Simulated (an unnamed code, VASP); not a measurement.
# HfCl3 in two plane-wave programs, part 2 of 2

One calculation is typed for both programs; each brings its own data sets. How far apart do they land? Of the first pair: The structure shown is the start of the unnamed-code relaxation below; VASP solves that cell, so the two are compared at the walk's first step.

VASP 6.6.1 and the unnamed code.

So far: Set-up; the unnamed code: relaxation, LDA; VASP: single point, LDA, start cell, pair 1.

## (4) Comparison

Known differences besides the potentials themselves: the unnamed code cuts the interaction across the vacuum, VASP repeats the sheet with a dipole correction (LDIPOL); the data sets hold 94 valence electrons in the unnamed code (on its default PAW (the set named soft_2) files) and 62 in VASP; the cutoff is 420 eV in the unnamed code and 400 eV in VASP; VASP's log shows a relativistic correction to its local exchange, the unnamed code's none. Total energies have different zeros and are not compared.

Forces (eV/Å; atoms numbered as in POSCAR):

```csv
atom,"unnamed code x, y, z","VASP x, y, z"
Hf1,"0.000, 0.000, 0.000","0.000, 0.000, 0.000"
Hf2,"0.000, 0.000, 0.000","0.000, 0.000, 0.000"
Cl3,"-0.134, 0.000, 0.016","-0.109, 0.000, -0.023"
Cl4,"0.067, -0.116, 0.016","0.055, -0.095, -0.023"
Cl5,"0.067, 0.116, 0.016","0.055, 0.095, -0.023"
Cl6,"0.134, 0.000, -0.016","0.109, 0.000, 0.023"
Cl7,"-0.067, 0.116, -0.016","-0.055, 0.095, 0.023"
Cl8,"-0.067, -0.116, -0.016","-0.055, -0.095, 0.023"
```

The forces differ by 23 meV/Å r.m.s., which is 41.3 % of the r.m.s. force of 0.056 eV/Å (both taken over all components). Where the cell holds vacuum, a pressure given here is an average over it and none of the material.

## (5) Other set-ups

Further runs change the set-up of one program: the unnamed code's method, potentials or start, or VASP's data sets, cutoff or form of LDA. The table gives that difference for each run.

```csv
run,r.m.s. force difference (meV/Å)
as above,23
VASP with the data sets Hf_sv and Cl and a cutoff of 520 eV,13
```

## (6) the unnamed code: relaxation, LDA

This run makes the geometry at which the two programs are then compared.

The structure compared here is the end of the unnamed-code relaxation.

This is the run of step 2 again, met here at its other cell.

## (7) VASP: single point, LDA, relaxed cell, pair 2

The same cell, functional (in two slightly different forms), mesh and smearing now go to VASP, with its own data sets.

Input file INCAR:

```
SYSTEM = HfCl3
PREC = Accurate
ENCUT = 400
EDIFF = 1E-06
NELM = 120
ISMEAR = -1
SIGMA = 0.02
LREAL = .FALSE.
ALGO = Normal
GGA = PW92
NBANDS = 39
LASPH = .TRUE.
LORBIT = 11
LWAVE = .FALSE.
LCHARG = .FALSE.
ISIF = 2
LDIPOL = .TRUE.
IDIPOL = 3
DIPOL = 0.5 0.5 0.319
LVHAR = .TRUE.
GGA_COMPAT = .FALSE.
NELMDL = -8
KPAR = 2
```

Input file POSCAR:

```
HfCl3
1.0
    5.8703636969      0.0000000000      0.0000000000
   -2.9351818484      5.0838840909      0.0000000000
    0.0000000000      0.0000000000     29.5231999967
Hf Cl
2 6
Direct
    0.3333333333      0.6666666667      0.3194369174
    0.6666666666      0.3333333334      0.3194369174
    0.3223136761      0.0000000000      0.3693091932
    1.0000000000      0.3223136761      0.3693091932
    0.6776863239      0.6776863239      0.3693091932
    0.6776863239      0.0000000000      0.2695646417
    1.0000000000      0.6776863239      0.2695646417
    0.3223136761      0.3223136761      0.2695646417
```

Input file KPOINTS:

```
Automatic mesh
0
Gamma
6 6 1
0 0 0
```

PAW data sets: Hf_pv and Cl (LDA family, release 64).

The run is started by

```
mpirun -np 2 vasp_std
```

Numbers of over 12 decimals in the logs are rounded to 6 here.

Output:

```text
[banner, memory and clock lines left out]
running    2 mpi-ranks, on    1 nodes
[...]
[... a notice as in an earlier step ...]

 LDA part: xc-table for (Slater(with rela. corr.)+PW92), standard interpolation
 POSCAR, INCAR and KPOINTS ok, starting setup
[...]
entering main loop
       N       E                     dE             d eps       ncg     rms          rms(c)
DAV:   1     0.501991626737E+03    0.50199E+03   -0.21296E+04   666   0.935E+02
DAV:   2     0.514244749476E+02   -0.45057E+03   -0.43817E+03   812   0.212E+02
DAV:   3    -0.466627614773E+02   -0.98087E+02   -0.97458E+02   616   0.101E+02
DAV:   4    -0.501072730489E+02   -0.34445E+01   -0.34173E+01   692   0.235E+01
[...]
DAV:  26    -0.482479853157E+02   -0.31925E-05   -0.96988E-08   452   0.740E-04    0.611E-04
DAV:  27    -0.482479868536E+02   -0.15378E-05   -0.47117E-08   436   0.503E-04    0.257E-04
DAV:  28    -0.482479872352E+02   -0.38160E-06   -0.15269E-08   420   0.313E-04
   1 F= -.48247987E+02 E0= -.48243734E+02  d E =-.850613E-02
```

Hardware: 2 MPI ranks of Intel Xeon Platinum 8259CL at 2.50GHz (Skylake/Cascade Lake), shared host.

From OUTCAR (step 7):

```text
  Total       -0.4663250     -0.4663250     -0.4776848     -0.0000000      0.0000000     -0.0000000
  in kB       -0.8479596     -0.8479596     -0.8686162     -0.0000000      0.0000000     -0.0000000
  external PRESSURE =      -0.8548452 kB  Pullay stress =       0.0000000 kB

 POSITION                                       TOTAL-FORCE (eV/Angst)
 -----------------------------------------------------------------------------------
     -0.00000      3.38926      9.43080         0.000000     -0.000000      0.000000
      2.93518      1.69463      9.43080        -0.000000     -0.000000      0.000000
      1.89210      0.00000     10.90319         0.032145     -0.000000     -0.041249
     -0.94605      1.63861     10.90319        -0.016072      0.027838     -0.041249
      1.98913      3.44528     10.90319        -0.016072     -0.027838     -0.041249
      3.97827      0.00000      7.95841        -0.032145     -0.000000      0.041249
     -1.98913      3.44528      7.95841         0.016072     -0.027838      0.041249
      0.94605      1.63861      7.95841         0.016072      0.027838      0.041249
 -----------------------------------------------------------------------------------
    total drift:                                0.000000      0.000000     -0.000168

  FREE ENERGIE OF THE ION-ELECTRON SYSTEM (eV)
  ---------------------------------------------------
  free  energy   TOTEN  =       -48.2479872352 eV

  energy  without entropy=      -48.2394811071  energy(sigma->0) =      -48.24373417

[... 1 part as in an earlier step ...]

[... 2 further parts left out ...]
[key lines of the parts left out:]
E-fermi :  -2.5232
```

## (8) Comparison

What differs besides the data sets and the points named for the pairs above, as far as they apply: the data sets hold 94 valence electrons in the unnamed code (on its default PAW (the set named soft_2) files) and 62 in VASP. Total energies have different zeros and are not compared.

Forces (eV/Å; atoms numbered as in POSCAR):

```csv
atom,"unnamed code x, y, z","VASP x, y, z"
Hf1,"0.000, 0.000, 0.000","0.000, 0.000, 0.000"
Hf2,"0.000, 0.000, 0.000","0.000, 0.000, 0.000"
Cl3,"-0.001, 0.000, 0.001","0.032, 0.000, -0.041"
Cl4,"0.000, 0.000, 0.001","-0.016, 0.028, -0.041"
Cl5,"0.000, 0.000, 0.001","-0.016, -0.028, -0.041"
Cl6,"0.001, 0.000, -0.001","-0.032, 0.000, 0.041"
Cl7,"0.000, 0.000, -0.001","0.016, -0.028, 0.041"
Cl8,"0.000, 0.000, -0.001","0.016, 0.028, 0.041"
```

The forces differ by 27 meV/Å r.m.s., where the r.m.s. force is 0.000 eV/Å in the unnamed code and 0.026 eV/Å in VASP: the atoms lie near their places of rest in the unnamed code, so a percentage would say little (all taken over all components). Where the cell holds vacuum, a pressure given here is an average over it and none of the material.

## (9) What came out

```
r.m.s. force difference (single point, LDA, start cell, pair 1)   : 23 meV/Å
r.m.s. force difference (single point, LDA, relaxed cell, pair 2) : 27 meV/Å
```

In words: The r.m.s. force difference is 27 meV/Å (single point, LDA, relaxed cell, pair 2), beyond the 12 meV/Å picked in this series as the mark of a large difference. The data sets hold unlike numbers of valence electrons (94 in the unnamed code and 62 in VASP), so part of the differences may come from the potentials. Single point, LDA, start cell, pair 1, VASP with the data sets Hf_sv and Cl and a cutoff of 520 eV: r.m.s. force difference goes from 23 to 13 meV/Å. What causes the difference of the single point, LDA, relaxed cell, pair 2 pair stays open here. How closely two codes agree says nothing of how well the functional describes the real material.

[Lines on the potential files, build, host, timing and source positions are cut from VASP's logs without a mark.]

[Logs are printed without paths, hosts, clocks, repeated set-up lines and the standing remarks that a program may print on its own settings, such as how far it seeks lower states.]

[Hosts, paths, dates, database ids (printed as entryN), source tags and the programs' standing remarks are cut or masked in the printed files.]

[VASP runs that did not converge can be left out without a line of their own.]
